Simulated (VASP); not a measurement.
# CdCu with PBE + D3(BJ): from relaxation to properties

Wanted: the relaxed cell of CdCu and its properties. The steps: relaxing cell and atoms (PBE + D3(BJ)), second relaxation, single point with fields (PBE + D3(BJ)), band structure (PBE + D3(BJ)), density of states (PBE + D3(BJ)), bands along the symmetry lines (PBE + D3(BJ) + SOC) and elastic constants (PBE + D3(BJ)). The cell is invented: it takes the structure of a Materials Project entry for CdAg (space group 166 there), with some of its atoms replaced by other elements, volume scaled by an estimate. It may not be a known or stable phase.

Main program and level: VASP 6.6.1; PBE with D3(BJ); plane waves and PAW (Cd, Cu), in the first sound run; inputs show where later runs differ.

Report form: the programs' logs are mostly left out.

## Step 1: Starting point

Before any relaxation, the start is as follows. Symmetry: R-3m, No. 166, trigonal system. The conventional cell has a = 2.854 Å, b = 2.854 Å, c = 13.553 Å, α = 90.00°, β = 90.00°, γ = 120.00°. Cd has 6 Cu at 2.80 Å and 6 Cd at 2.85 Å nearest. Nearest to Cu lie 6 Cd at 2.80 Å and 6 Cu at 2.85 Å. It derives from CdAg. it takes the structure of a Materials Project entry for CdAg (space group 166 there), with some of its atoms replaced by other elements, volume scaled by an estimate. Farther neighbours are not listed.

Structure file:

```xyz
2
Lattice="1.4268 0.8238 4.5177 -1.4268 0.8238 4.5177 0.0000 -1.6475 4.5177" Properties=species:S:1:pos:R:3 pbc="T T T"
Cd    0.0000    0.0000    6.7765
Cu    0.0000    0.0000    0.0000
```

## Step 2: Relaxing cell and atoms (PBE + D3(BJ))

The start need not lie at this functional's minimum. ISIF = 3 frees volume, shape and positions, and EDIFFG sets the threshold on forces and stress at which the search stops. PBE, the usual starting point, adds the gradient of the density. A dispersion term adds the long-range attraction that semilocal functionals lack. D3 with Becke-Johnson damping keeps a finite attraction at short range.

INCAR reads:

```
SYSTEM = CdCu
PREC = Accurate
ENCUT = 400
EDIFF = 1E-06
NELM = 100
ISMEAR = 0
SIGMA = 0.05
LREAL = .FALSE.
ALGO = Normal
GGA = PE
IVDW = 12
LORBIT = 11
LWAVE = .FALSE.
LCHARG = .FALSE.
IBRION = 2
NSW = 60
ISIF = 3
EDIFFG = -0.01
```

POSCAR reads:

```
CdCu
1.0
    1.4267900000      0.8237580000      4.5176890000
   -1.4267900000      0.8237580000      4.5176890000
    0.0000000000     -1.6475160000      4.5176890000
Cd Cu
1 1
Direct
    0.5000000000      0.5000000000      0.5000000000
    0.0000000000      0.0000000000      0.0000000000
```

KPOINTS reads:

```
Automatic mesh
0
Gamma
9 9 9
0 0 0
```

The projector-augmented-wave data sets are Cd and Cu (PBE family, release 64).

Started as:

```console
> mpirun -np 1 vasp_std
```

Run time: 3.2 min. Hardware: 1 MPI rank of Intel Xeon Platinum 8488C (Sapphire Rapids), shared host; peak memory 0.21 GiB.

This run has no spin polarisation. Its electron count is odd, so without a moment it is a metal by construction. The k-mesh is coarse for a metal. Dispersion corrections of this kind ignore metallic screening and tend to overbind metals. The run keeps the 12 symmetry operations of its start, so it cannot find a distortion of lower symmetry.

The steps of the relaxation:

```
step  energy less that of the first step (eV)  largest force (eV/Å)  pressure (GPa)  volume (Å³)
   1                                   0.0000                0.0000           -1.31        31.86
   2                                  -0.0085                0.0000            0.86        31.26
   3                                  -0.0086                0.0000            0.80        31.24
   4                                  -0.0100                0.0000           -0.10        31.51
   5                                  -0.0100                0.0000           -0.34        31.51
   6                                  -0.0099                0.0000            0.45        31.36
   7                                  -0.0100                0.0000            0.05        31.47
```

```
conventional cell, symmetrised  before   after  change
                         a (Å)   2.854   2.871  +0.6 %
                         b (Å)   2.854   2.871  +0.6 %
                         c (Å)  13.553  13.224  -2.4 %
              volume (Å³/atom)   15.93   15.73  -1.2 %
```

The relaxed structure:

```xyz
2
Lattice="1.4355 0.8288 4.4081 -1.4355 0.8288 4.4081 0.0000 -1.6576 4.4081" Properties=species:S:1:pos:R:3 pbc="T T T"
Cd    0.0000    0.0000    6.6122
Cu    0.0000    0.0000    0.0000
```

Numbers from this step:

```
electrons                       : 23
bands                           : 15
irreducible k-points            : 85
symmetry operations             : 12
free energy (TOTEN)             : -5.210 eV
energy at zero smearing         : -5.210 eV
Fermi energy                    : 5.204 eV
pressure                        : 0.05195 GPa
metallic                        : yes
SCF cycles over all ionic steps : 50
```

It ends with forces that vanish by symmetry and a pressure of 0.05 GPa.

## Step 3: Second relaxation

A relaxation keeps the plane waves of the cell it began with, so it is repeated from the new cell, on a basis made for it.

INCAR is that of step 2.

POSCAR reads:

```
CdCu
1.0
    1.4354998052      0.8287866159      4.4081042076
   -1.4354998052      0.8287866159      4.4081042076
    0.0000000000     -1.6575732318      4.4081042076
Cd Cu
1 1
Direct
    0.5000000000      0.5000000000      0.5000000000
    0.0000000000      0.0000000000      0.0000000000
```

KPOINTS is that of step 2.

Started as:

```console
> mpirun -np 1 vasp_std
```

It took 99 s on 1 MPI rank; peak memory 0.2 GiB.

Relaxation path:

```
step  energy less that of the first step (eV)  largest force (eV/Å)  pressure (GPa)  volume (Å³)
   1                                   0.0000                0.0000           -0.05        31.47
   2                                   0.0000                0.0000            0.08        31.44
   3                                   0.0000                0.0000            0.07        31.45
   4                                   0.0000                0.0000            0.06        31.47
```

```
conventional cell, symmetrised  before   after  change
                         a (Å)   2.871   2.873  +0.1 %
                         b (Å)   2.871   2.873  +0.1 %
                         c (Å)  13.224  13.210  -0.1 %
              volume (Å³/atom)   15.73   15.73  +0.0 %
```

The relaxed structure:

```cif
data_structure
_symmetry_space_group_name_H-M 'P 1'
_symmetry_Int_Tables_number 1
_cell_length_a 4.7054
_cell_length_b 4.7054
_cell_length_c 4.7054
_cell_angle_alpha 35.547
_cell_angle_beta 35.547
_cell_angle_gamma 35.547
_cell_volume 31.47
loop_
_atom_site_label
_atom_site_type_symbol
_atom_site_fract_x
_atom_site_fract_y
_atom_site_fract_z
_atom_site_occupancy
Cd1 Cd 0.50000 0.50000 0.50000 1
Cu2 Cu 0.00000 0.00000 0.00000 1
```

This step gave:

```yaml
free_energy_toten: -5.208 eV
energy_at_zero_smearing: -5.208 eV
fermi_energy: 5.207 eV
pressure: 0.06015 GPa
scf_cycles_over_all_ionic_steps: 31
```

It ends with forces that vanish by symmetry and a pressure of 0.06 GPa. The volume moved by under 0.01 %, so the volume is settled.

## Step 4: Single point with fields (PBE + D3(BJ))

The relaxed cell gets a fresh self-consistent run, on a basis set for its own volume, to fix the density and to check the remaining stress.

INCAR, as its differences from that of step 3:

```diff
@@ -13,6 +13,5 @@
 LWAVE = .FALSE.
-LCHARG = .FALSE.
-IBRION = 2
-NSW = 60
-ISIF = 3
-EDIFFG = -0.01
+LCHARG = .TRUE.
+ISIF = 2
+LELF = .TRUE.
+LVHAR = .TRUE.
```

POSCAR reads:

```
CdCu
1.0
    1.4363146945      0.8292570932      4.4033760212
   -1.4363146945      0.8292570932      4.4033760212
    0.0000000000     -1.6585141864      4.4033760212
Cd Cu
1 1
Direct
    0.5000000000      0.5000000000      0.5000000000
    0.0000000000      0.0000000000      0.0000000000
```

KPOINTS is that of step 3.

Started as:

```console
> mpirun -np 1 vasp_std
```

The job ended after 50 s (1 MPI rank; peak memory 0.2 GiB).

This step gave:

| Quantity | Value |
| --- | --- |
| SCF cycles | 14 |
| pressure | -0.05416 GPa |

Valence electrons inside each PAW sphere by angular momentum. Sphere charges, by row:

```
atom  s (e)  p (e)  d (e)  tot (e)
 Cd1  0.529  0.426  9.477    10.43
 Cu2   0.39  0.292  9.203    9.884
```

Valence density in the ac plane of the conventional cell at fractional y = 0.000, with atoms of Cd and Cu within 0.2 Å of it. It is the smooth field of the valence electrons, not physical close to the nuclei.

Ten steps, logarithmic in the rise over the least value, from '0' (0 e/Å³) to '9' (13 e/Å³), each cell a mean:
```
98752100013578
33211000011123
11111122211111
01112344432110
00112333332110
00001111111000
00001111110000
00011222221100
00011222221100
11111111111111
55432110112355
88764211124678
87753211124678
44321100011234
11111111111111
00011222221100
00011222221000
00000111110000
00011122211000
00112344432110
01112333332110
11111111111111
55421100011245
99852100113689
```
Columns run along a (2.9 Å), rows up along c (13.2 Å), edges of the conventional cell, whose origin can differ from the input's. Atoms in or near the plane, at fractional coordinates: Cd at (0.00, 0.50), Cu at (0.00, 0.00).

Electrostatic potential energy in the ac plane of the conventional cell at fractional y = 0.000, with atoms of Cd and Cu within 0.2 Å of it. With pseudopotentials it is smooth inside the atoms' cores, unlike the true potential.

Ten even steps from '_' (-34 eV) to '@' (2 eV), each cell a mean:
```
______::**%%@@@@@@%%++::____
++**##%%@@@@@@@@@@@@@@%%##**
@@@@@@%%%%%%######%%%%@@@@@@
@@@@%%%%##**********##%%%%@@
@@@@@@%%##**********##%%@@@@
@@@@@@@@@@%%%%%%%%%%@@@@@@@@
@@@@@@@@@@@@%%%%%%@@@@@@@@@@
@@@@@@@@%%##++++**##%%@@@@@@
@@@@@@@@%%##****##%%@@@@@@@@
%%%%@@@@@@@@@@@@@@@@@@@@%%%%
++******##%%@@@@@@%%##******
====++++**##%%%%%%##**++++==
==++++++**##%%%%%%##**++++++
****####%%@@@@@@@@@@%%####**
@@@@@@@@@@@@@@%%@@@@@@@@@@@@
@@@@@@@@%%##++++**##%%@@@@@@
@@@@@@@@%%##****##%%@@@@@@@@
@@@@@@@@@@@@@@%%@@@@@@@@@@@@
@@@@@@@@%%%%######%%%%@@@@@@
@@@@%%%%##**********##%%%%@@
@@@@%%%%##**********##%%@@@@
@@@@@@@@%%%%%%%%%%%%@@@@@@@@
----++##%%@@@@@@@@@@%%**==--
______..++%%@@@@@@%%==..____
```
Columns run along a (2.9 Å; values clipped at the 3rd and 97th percentile), rows up along c (13.2 Å), edges of the conventional cell, whose origin can differ from the input's. Atoms in or near the plane, at fractional coordinates: Cd at (0.00, 0.50), Cu at (0.00, 0.00).

ELF in the ac plane of the conventional cell at fractional y = 0.000, with atoms of Cd and Cu within 0.2 Å of it. It is the smooth field of the valence electrons, not physical close to the nuclei.

Values, 24 rows by 14 columns, each cell a mean:
```
0.03 0.04 0.08 0.15 0.18 0.19 0.22 0.24 0.21 0.18 0.18 0.13 0.07 0.04
0.18 0.19 0.20 0.20 0.21 0.23 0.24 0.24 0.24 0.22 0.21 0.20 0.19 0.19
0.27 0.27 0.25 0.23 0.22 0.22 0.22 0.23 0.22 0.22 0.22 0.24 0.26 0.27
0.26 0.26 0.22 0.21 0.24 0.27 0.28 0.28 0.28 0.26 0.23 0.21 0.23 0.26
0.23 0.23 0.21 0.20 0.22 0.25 0.27 0.27 0.27 0.25 0.22 0.20 0.22 0.23
0.22 0.22 0.22 0.22 0.22 0.22 0.22 0.22 0.22 0.22 0.22 0.22 0.22 0.22
0.22 0.22 0.22 0.22 0.21 0.20 0.20 0.20 0.20 0.20 0.21 0.22 0.22 0.22
0.24 0.24 0.21 0.18 0.18 0.18 0.19 0.18 0.19 0.18 0.17 0.19 0.22 0.24
0.28 0.27 0.25 0.21 0.18 0.18 0.18 0.18 0.18 0.18 0.19 0.22 0.26 0.28
0.24 0.24 0.24 0.23 0.22 0.21 0.21 0.21 0.21 0.22 0.23 0.23 0.24 0.25
0.18 0.20 0.23 0.24 0.23 0.22 0.24 0.24 0.23 0.22 0.23 0.24 0.22 0.20
0.05 0.02 0.07 0.19 0.27 0.23 0.20 0.22 0.20 0.24 0.27 0.16 0.06 0.02
0.05 0.06 0.12 0.22 0.26 0.22 0.21 0.23 0.21 0.23 0.26 0.20 0.11 0.06
0.22 0.23 0.24 0.23 0.22 0.23 0.24 0.24 0.24 0.23 0.22 0.23 0.24 0.23
0.26 0.26 0.25 0.23 0.21 0.20 0.19 0.19 0.19 0.20 0.22 0.24 0.25 0.26
0.27 0.26 0.23 0.19 0.18 0.18 0.18 0.18 0.18 0.18 0.18 0.20 0.24 0.27
0.23 0.23 0.21 0.19 0.18 0.18 0.19 0.19 0.19 0.18 0.18 0.19 0.22 0.23
0.22 0.22 0.22 0.23 0.22 0.22 0.21 0.21 0.21 0.22 0.22 0.22 0.22 0.22
0.22 0.22 0.22 0.22 0.21 0.22 0.23 0.23 0.23 0.22 0.21 0.22 0.22 0.22
0.24 0.23 0.21 0.20 0.23 0.27 0.28 0.28 0.28 0.27 0.22 0.20 0.22 0.24
0.28 0.27 0.24 0.21 0.22 0.25 0.27 0.27 0.26 0.25 0.22 0.21 0.25 0.27
0.25 0.25 0.24 0.23 0.23 0.22 0.22 0.22 0.22 0.22 0.23 0.24 0.24 0.25
0.13 0.15 0.17 0.19 0.20 0.21 0.24 0.25 0.23 0.21 0.19 0.19 0.17 0.15
0.02 0.02 0.05 0.13 0.18 0.18 0.21 0.24 0.20 0.18 0.17 0.11 0.04 0.01
```
Columns run along a (2.9 Å), rows up along c (13.2 Å), edges of the conventional cell, whose origin can differ from the input's. Atoms in or near the plane, at fractional coordinates: Cd at (0.00, 0.50), Cu at (0.00, 0.00).

In this run the pressure is -0.05 GPa, small enough to go on.

## Step 5: Band structure (PBE + D3(BJ))

The mesh alone shows little of the dispersion and can miss band extrema, so KPOINTS_OPT adds a path through the symmetry points after the self-consistent cycle.

INCAR, as its differences from that of step 4:

```diff
@@ -13,5 +13,2 @@
 LWAVE = .FALSE.
-LCHARG = .TRUE.
-ISIF = 2
-LELF = .TRUE.
-LVHAR = .TRUE.
+LCHARG = .FALSE.
```

POSCAR is that of step 4.

KPOINTS is that of step 4.

KPOINTS_OPT reads:

```
Line mode
16
Line-mode
Reciprocal
  0.00000000   0.00000000   0.00000000 GAMMA
  0.50000000   0.00000000   0.00000000 L

  0.50000000   0.00000000   0.00000000 L
  0.50000000   0.19031037  -0.19031037 B1

  0.80968963   0.50000000   0.19031037 B
  0.50000000   0.50000000   0.50000000 Z

  0.50000000   0.50000000   0.50000000 Z
  0.00000000   0.00000000   0.00000000 GAMMA

  0.00000000   0.00000000   0.00000000 GAMMA
  0.34515518   0.00000000  -0.34515518 X

  0.65484482   0.34515518   0.00000000 Q
  0.50000000   0.50000000   0.00000000 F

  0.50000000   0.50000000   0.00000000 F
  0.65484482   0.65484482   0.19031037 P1

  0.65484482   0.65484482   0.19031037 P1
  0.50000000   0.50000000   0.50000000 Z

  0.50000000   0.00000000   0.00000000 L
  0.80968963   0.34515518   0.34515518 P
```

Started as:

```console
> mpirun -np 1 vasp_std
```

It took 75 s on 1 MPI rank; peak memory 0.21 GiB.

Spin-orbit coupling is off here; it would split degenerate levels.

Electronic bands along the path, in eV, zero at the Fermi level; # counts the bands kept:

```
          point     #7     #8     #9    #10    #11
              Γ  -2.88  -2.52  -2.52  -1.67   1.85
0.47 of the way  -2.99  -2.64  -2.58   0.27   3.21
              L  -2.79  -2.16  -1.63  -0.86   3.97
0.53 of the way  -3.03  -2.75  -0.52  -0.35   4.69
             B1  -3.06  -2.70   0.78   1.30   1.63
      jump to B  -3.06  -2.70   0.78   1.30   1.63
0.53 of the way  -3.02  -2.64  -2.51  -2.48   8.23
              Z  -2.94  -2.94  -2.60  -2.60  10.20
0.47 of the way  -2.91  -2.91  -2.57  -2.57   5.47
              Γ  -2.88  -2.52  -2.52  -1.67   1.85
0.47 of the way  -3.11  -2.68  -2.41   1.62   2.82
              X  -3.05  -2.76   0.74   1.12   1.57
      jump to Q  -3.05  -2.76   0.74   1.12   1.57
0.47 of the way  -2.75  -2.66  -1.15   0.93   1.04
              F  -2.61  -2.41  -2.16  -0.03   0.76
0.53 of the way  -2.63  -2.16  -2.05  -0.41   0.80
             P1  -2.66  -2.17  -1.57  -1.04   0.86
0.47 of the way  -2.98  -2.65  -2.56  -2.49   6.83
              Z  -2.94  -2.94  -2.60  -2.60  10.20
      jump to L  -2.79  -2.16  -1.63  -0.86   3.97
0.53 of the way  -2.74  -2.17  -1.45  -0.98   1.83
              P  -2.66  -2.17  -1.57  -1.04   0.86
```

Of the projections kept (Cd, Cu), the largest for each band there; the rest of the weight can lie on other orbitals:

```
point       #7       #8       #9      #10      #11
    Γ  Cu 0.99  Cu 0.99  Cu 0.99  Cd 0.55  Cu 0.59
    L  Cu 0.99  Cu 1.00  Cd 0.70  Cu 0.82  Cu 0.62
   B1  Cu 0.96  Cu 0.96  Cd 0.67  Cu 0.60  Cd 0.59
    B  Cu 0.96  Cu 0.96  Cd 0.67  Cu 0.60  Cd 0.59
    Z  Cu 1.00  Cu 1.00  Cu 1.00  Cu 1.00  Cu 0.53
    Γ  Cu 0.99  Cu 0.99  Cu 0.99  Cd 0.55  Cu 0.59
```

There is no gap at this level.

## Step 6: Density of states (PBE + D3(BJ))

Here the states are counted by energy and projected on the atoms. The mesh is finer than in the run before.

INCAR, as its differences from that of step 5:

```diff
@@ -5,3 +5,3 @@
 NELM = 100
-ISMEAR = 0
+ISMEAR = -5
 SIGMA = 0.05
@@ -14 +14,2 @@
 LCHARG = .FALSE.
+NEDOS = 2001
```

POSCAR is that of step 5.

KPOINTS reads:

```
Automatic mesh
0
Gamma
13 13 13
0 0 0
```

Started as:

```console
> mpirun -np 1 vasp_std
```

Elapsed: 2.2 min, on 1 MPI rank; peak memory 0.24 GiB.

With tetrahedra the forces and stress of a metal are not exact derivatives of the energy.

Numbers from this step:

```
irreducible k-points   : 231
free energy (TOTEN)    : -5.181 eV
Fermi energy           : 5.107 eV
pressure               : -0.06000 GPa
DOS at the Fermi level : 0.5781 states/eV/cell
```

The density of states has structure finer than the step of the table below, so its rows give means over 0.5 eV, whole bins alone (the curve runs from -11.7 to 4.66 eV). Peaks (eV: height): total -9.53: 8.94, -9.21: 7.95, -8.87: 14.1, -8.75: 8.87, -3.07: 10.0, -2.87: 9.70, -2.59: 11.3; Cu d -3.35: 4.18, -3.07: 8.64, -2.87: 8.59, -2.59: 10.5; Cd d -9.53: 8.11, -9.21: 7.18, -8.87: 13.1, -8.75: 8.13.

States under -11.7 eV and over 4.7 eV are left out. Table of density of states by energy, zero at the Fermi level; means over each step; values in states/eV/cell:

```
energy (eV)  total     Cu d    Cd d
      -11.0      0        0       0
      -10.5  0.402  0.00146   0.352
      -10.0   3.73   0.0151    3.26
       -9.5   4.89   0.0222    4.38
       -9.0   7.56   0.0454    6.89
       -8.5   3.30   0.0122    2.98
       -8.0  0.381  0.00160   0.185
       -7.5  0.288  0.00375  0.0332
       -7.0  0.288  0.00743  0.0270
       -6.5  0.302   0.0124  0.0248
       -6.0  0.341   0.0217  0.0263
       -5.5  0.393   0.0386  0.0296
       -5.0  0.474   0.0750  0.0337
       -4.5  0.670    0.183  0.0403
       -4.0   1.10    0.506  0.0542
       -3.5   3.45     2.62  0.0728
       -3.0   7.10     6.16  0.0913
       -2.5   6.59     6.03  0.0820
       -2.0   1.90     1.55  0.0276
       -1.5  0.960    0.510  0.0326
       -1.0  0.611    0.228  0.0270
       -0.5  0.599    0.166  0.0291
        0.0  0.595    0.124  0.0302
        0.5  0.493   0.0846  0.0268
        1.0  0.499   0.0792  0.0306
        1.5  0.612   0.0955  0.0412
        2.0  0.611   0.0856  0.0419
        2.5  0.576   0.0734  0.0416
        3.0  0.537   0.0626  0.0381
        3.5  0.625   0.0660  0.0431
        4.0  0.636   0.0620  0.0436
```

The finer mesh and the other smearing move the Fermi level by -0.10 eV from the 9×9×9 run, one measure of the sampling error in the zero of the bands above.

[end of part 1 of 2]

[Lines on the potential files, build, host, timing and source positions are cut from VASP's logs without a mark.]

[Logs are printed without paths, hosts, clocks, repeated set-up lines and the standing remarks that a program may print on its own settings, such as how far it seeks lower states.]

[Hosts, paths, dates, database ids (printed as entryN), source tags and the programs' standing remarks are cut or masked in the printed files.]

[A measured line is paired with the nearest computed mode of its activity, which favours agreement.]

[In band tables of VASP the shares of atoms and orbitals are scaled to a sum of 1 inside the atoms' spheres.]
